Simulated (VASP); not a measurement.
Given:

```yaml
crystal:
  lattice:
    - [5.89707, 0.00000, 0.00000]
    - [0.00000, 5.89707, 0.00000]
    - [0.00000, 0.00000, 5.89707]
  atoms:
    - { symbol: Mo, position: [0.00000, 0.00000, 0.00000] }
    - { symbol: Mo, position: [0.50000, 0.50000, 0.00000] }
    - { symbol: Mo, position: [0.00000, 0.50000, 0.50000] }
    - { symbol: Mo, position: [0.50000, 0.00000, 0.50000] }
    - { symbol: S, position: [0.36102, 0.36102, 0.36102] }
    - { symbol: S, position: [0.86102, 0.13898, 0.63898] }
    - { symbol: S, position: [0.63898, 0.86102, 0.13898] }
    - { symbol: S, position: [0.13898, 0.63898, 0.86102] }
    - { symbol: S, position: [0.63898, 0.63898, 0.63898] }
    - { symbol: S, position: [0.13898, 0.86102, 0.36102] }
    - { symbol: S, position: [0.36102, 0.13898, 0.86102] }
    - { symbol: S, position: [0.86102, 0.36102, 0.13898] }
```

The numbers are results of r2SCAN meta-GGA, VASP's PBE PAW potentials (set 64) (plane waves; VASP), not measurements. Run without spin polarisation (magnetic order was not tried), with 400 eV cut-off, 6×6×6 Γ-centred mesh, tetrahedra with Blöchl corrections, potentials Mo_sv S.

Question: Tabulate the total density of states (states/eV per cell) against energy (eV; zero at the valence-band maximum or, without a gap, the Fermi level).

Answer: 
| E (eV) | DOS (states/eV) |
|---|---|
| -9.95 | 0.00 |
| -9.74 | 0.00 |
| -9.53 | 0.00 |
| -9.31 | 0.00 |
| -9.00 | 0.00 |
| -8.79 | 0.00 |
| -8.58 | 0.00 |
| -8.37 | 0.00 |
| -8.16 | 0.00 |
| -7.95 | 0.00 |
| -7.63 | 0.00 |
| -7.42 | 0.00 |
| -7.21 | 0.00 |
| -7.00 | 0.00 |
| -6.79 | 0.00 |
| -6.58 | 0.06 |
| -6.37 | 3.14 |
| -6.05 | 12.1 |
| -5.84 | 10.9 |
| -5.63 | 5.09 |
| -5.42 | 13.9 |
| -5.21 | 12.0 |
| -5.00 | 7.15 |
| -4.68 | 8.15 |
| -4.47 | 7.29 |
| -4.26 | 9.05 |
| -4.05 | 9.91 |
| -3.84 | 7.92 |
| -3.63 | 6.65 |
| -3.42 | 6.72 |
| -3.10 | 8.97 |
| -2.89 | 9.38 |
| -2.68 | 8.24 |
| -2.47 | 8.81 |
| -2.26 | 10.1 |
| -2.05 | 2.11 |
| -1.84 | 1.76 |
| -1.52 | 12.4 |
| -1.31 | 9.06 |
| -1.10 | 5.67 |
| -0.89 | 4.78 |
| -0.68 | 5.57 |
| -0.47 | 12.0 |
| -0.16 | 15.7 |
| 0.05 | 12.6 |
| 0.26 | 16.4 |
| 0.47 | 10.6 |
| 0.69 | 4.13 |
| 0.90 | 2.14 |
| 1.11 | 2.94 |
| 1.42 | 5.90 |
| 1.63 | 9.41 |
| 1.84 | 8.12 |
| 2.05 | 4.18 |
| 2.27 | 2.26 |
| 2.48 | 0.27 |
| 2.79 | 1.52 |
| 3.00 | 5.01 |
| 3.21 | 6.89 |
| 3.42 | 5.11 |
Within 2 eV below the Fermi level the largest weight inside VASP's projection spheres is Mo d, then S p.

The structure was generated: MoS2 was put into the pyrite type (Pa-3), which need not be its known phase. It was relaxed first.
